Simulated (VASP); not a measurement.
Input:

```
PtSe2
1.0
    1.92404    -3.33253     0.00000
    1.92404     3.33253     0.00000
    0.00000     0.00000     8.31115
Pt Se
1 2
Direct
  0.00000   0.00000   0.00000
  0.33333   0.66667   0.16016
  0.66667   0.33333   0.83984
```

Calculation: revPBE GGA, VASP's PBE PAW potentials (set 64) (plane waves; VASP). Numerical set-up: 520 eV cut-off, 7×7×3 Γ-centred mesh, Gaussian smearing of 0.050 eV, potentials Pt Se.

This is the bulk layered 1T crystal at one stretched volume of an energy–volume curve. revPBE lacks dispersion, so the wide gap between the layers is not that of the real crystal.

The ions and cell shape at fixed volume are relaxed. Which structure does the run end with?

```
PtSe2
1.0
    1.88461    -3.26425     0.00000
    1.88461     3.26425     0.00000
    0.00000     0.00000     8.66252
Pt Se
1 2
Direct
  0.00000   0.00000   0.00000
  0.33333   0.66667   0.15098
  0.66667   0.33333   0.84902
```

How much energy does the relaxation gain?

The energy (σ→0) changes by -23.6 meV/atom, in 6 ionic steps.

| step | E(σ→0) (eV) | max force (eV/Å) | pressure (GPa) | volume (Å³) |
|---|---|---|---|---|
| 1 | -13.2097 | 0.632 | -3.47 | 106.58 |
| 2 | -13.2496 | 0.375 | -2.31 | 106.58 |
| 3 | -13.2754 | 0.033 | -0.48 | 106.58 |
| 4 | -13.2758 | 0.097 | -0.20 | 106.58 |
| 5 | -13.2797 | 0.043 | -0.06 | 106.58 |
| 6 | -13.2803 | 0.009 | 0.03 | 106.58 |

The cell is a bulk layered crystal, built from a generated structure.
